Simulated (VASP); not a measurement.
All values below come from TPSS meta-GGA, VASP's PBE PAW potentials (set 64) (plane waves; VASP).

VASP ran on this input.

**INCAR**
```
# general
SYSTEM  = Cd atom
PREC    = Normal
ENCUT   = 520
LREAL   = .FALSE.
LASPH   = .TRUE.
ISYM    = 0

# electronic loop
EDIFF   = 1E-6
NELM    = 200
ALGO    = All
LMAXMIX = 4
LMIXTAU = .TRUE.

# smearing
ISMEAR  = 0
SIGMA   = 0.01

# functional
METAGGA = TPSS

# spin
ISPIN   = 2
MAGMOM  = 0
NUPDOWN = 0

# output
LWAVE   = .FALSE.
LCHARG  = .FALSE.
LORBIT  = 10
```

### POSCAR
```
Cd atom
1
   12.0000000000     0.0000000000     0.0000000000
    0.0000000000    12.5000000000     0.0000000000
    0.0000000000     0.0000000000    13.0000000000
Cd
1
Direct
  0.0000000000   0.0000000000   0.0000000000
```

**KPOINTS**
```
K-points
0
gamma
  1 1 1
```

POTCAR, in this order: Cd (PBE.64 set). Program: vasp_gam. Read from the step before: WAVECAR.

The run wrote:

**OSZICAR**
```
       N       E                     dE             d eps       ncg     rms           ort
SDA:   1    -0.807808762544E+01   -0.80781E+01    0.00000E+00    10   0.175E-01   0.000E+00
CGA:   2    -0.808558243698E+01   -0.74948E-02   -0.75652E-02    10   0.429E-02  -0.301E-03
CGA:   3    -0.808621893562E+01   -0.63650E-03   -0.64321E-03    10   0.297E-03   0.926E-04
CGA:   4    -0.808630906693E+01   -0.90131E-04   -0.88836E-04    10   0.283E-04   0.185E-04
SDA:   5    -0.808631744706E+01   -0.83801E-05   -0.89807E-05    10   0.122E-04  -0.794E-05
SDA:   6    -0.808631852443E+01   -0.10774E-05   -0.14508E-05    10   0.134E-05   0.332E-05
SDA:   7    -0.808631872600E+01   -0.20157E-06   -0.22962E-06    10   0.400E-06   0.575E-06
   1 F= -.80863187E+01 E0= -.80863187E+01  d E =-.838384E-24  mag=    -0.0000
```

File OUTCAR:
```
------------------------ aborting loop because EDIFF is reached ----------------------------------------
  FORCE on cell =-STRESS in cart. coord.  units (eV):
  Direction    XX          YY          ZZ          XY          YZ          ZX
  --------------------------------------------------------------------------------------
  Total        0.0006327     -0.0044588     -0.0018079     -0.0000000     -0.0000025      0.0000001
  in kB        0.0005198     -0.0036634     -0.0014855     -0.0000000     -0.0000021      0.0000001
  external PRESSURE =      -0.0015430 kB  Pullay stress =       0.0000000 kB
  volume of cell :     1950.00
      direct lattice vectors                 reciprocal lattice vectors
    12.000000000  0.000000000  0.000000000     0.083333333  0.000000000  0.000000000
     0.000000000 12.500000000  0.000000000     0.000000000  0.080000000  0.000000000
     0.000000000  0.000000000 13.000000000     0.000000000  0.000000000  0.076923077
 POSITION                                       TOTAL-FORCE (eV/Angst)
 -----------------------------------------------------------------------------------
      0.00000      0.00000      0.00000        -0.000000     -0.000000     -0.000000
 -----------------------------------------------------------------------------------
    total drift:                               -0.000000     -0.000000     -0.000000
  FREE ENERGIE OF THE ION-ELECTRON SYSTEM (eV)
  ---------------------------------------------------
  free  energy   TOTEN  =        -8.0863187260 eV

  energy  without entropy=       -8.0863187260  energy(sigma->0) =       -8.08631873

 total charge

# of ion       s       p       d       tot
------------------------------------------
    1        0.783   0.000   9.496  10.279

 magnetization (x)

# of ion       s       p       d       tot
------------------------------------------
    1       -0.000   0.000   0.000  -0.000
```
(Selected blocks of OUTCAR.)

### OUTCAR
```
 val. band max:       -5.4990758727   @ k =   0.0000   0.0000   0.0000

 cond. band min:      -0.9652608279   @ k =   0.0000   0.0000   0.0000


 Fermi energy:        -5.4312111733

 spin component 1

 k-point     1 :       0.0000    0.0000    0.0000
  band No.  band energies     occupation
      1     -11.6402      1.00000
      2     -11.6402      1.00000
      3     -11.6402      1.00000
      4     -11.6402      1.00000
      5     -11.6402      1.00000
      6      -5.4991      1.00000
      7      -0.9653      0.00000
      8      -0.9610      0.00000
      9      -0.9553      0.00000
     10      -0.1570      0.00000

 Fermi energy:        -5.4312111733

 spin component 2

 k-point     1 :       0.0000    0.0000    0.0000
  band No.  band energies     occupation
      1     -11.6402      1.00000
      2     -11.6402      1.00000
      3     -11.6402      1.00000
      4     -11.6402      1.00000
      5     -11.6402      1.00000
      6      -5.4991      1.00000
      7      -0.9653      0.00000
      8      -0.9610      0.00000
      9      -0.9553      0.00000
     10      -0.1570      0.00000
```

The filled 4d and 5s shells are the closed-shell ground state of cadmium.

The cell is a free atom in a box.
